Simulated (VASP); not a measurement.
Set up this calculation in VASP 6.6.1, as the native input.

- Task: single point
- Functional: PBE
- Potentials or basis: VASP PAW PBE potentials, release 64 (Be, B)
- Cutoff: 520 eV
- k mesh: 16 × 16 × 16
- Occupations: gaussian, width 0.1 eV
- Spin: no spin polarisation
- Dipole correction: no
- Further INCAR settings: ALGO = Fast; EDIFF = 1e-06; NBANDS = 14

The structure of BeB3 lies in POSCAR:

```
BeB3
1.0
    2.9195593603      0.0000000000      0.0000000000
    0.0000000000      2.9195593603      0.0000000000
    0.0000000000      0.0000000000      2.9195593603
Be B
1 3
Direct
    0.0000000000      0.0000000000      0.0000000000
    0.5000000000      0.5000000000      0.0000000000
    0.0000000000      0.5000000000      0.5000000000
    0.5000000000      0.0000000000      0.5000000000
```

The cell was built by a generator and needn't be a form met in nature.

The cell isn't the ideal one: species swapped into the Ti3Cu type (P4/mmm, No. 123).

One way to write it, as run:

INCAR

```
PREC = Accurate
ENCUT = 520
EDIFF = 1E-6
ISMEAR = 0
SIGMA = 0.1
LREAL = False
LASPH = True
NELM = 60
ALGO = Fast
ISIF = 2
LWAVE = False
LCHARG = True
GGA = PE
LELF = True
LVHAR = True
NBANDS = 14
```

KPOINTS

```
regular mesh
0
Gamma
  16 16 16
```

Potentials or basis: VASP PAW PBE potentials, release 64 (Be, B).

Command:

```sh
$ cat potpaw_PBE.64/Be/POTCAR potpaw_PBE.64/B/POTCAR > POTCAR
$ mpirun -np 1 vasp_std > vasp.out
```

Results of the run:

```yaml
Pressure: 0.1 GPa
Band_gap_on_the_k_mesh: none (metal or under the smearing width)
```

Wall time 18 s on 1 thread of Intel(R) Xeon(R) Platinum 8488C (Sapphire Rapids) (shared host), peak memory 0.16 GiB.
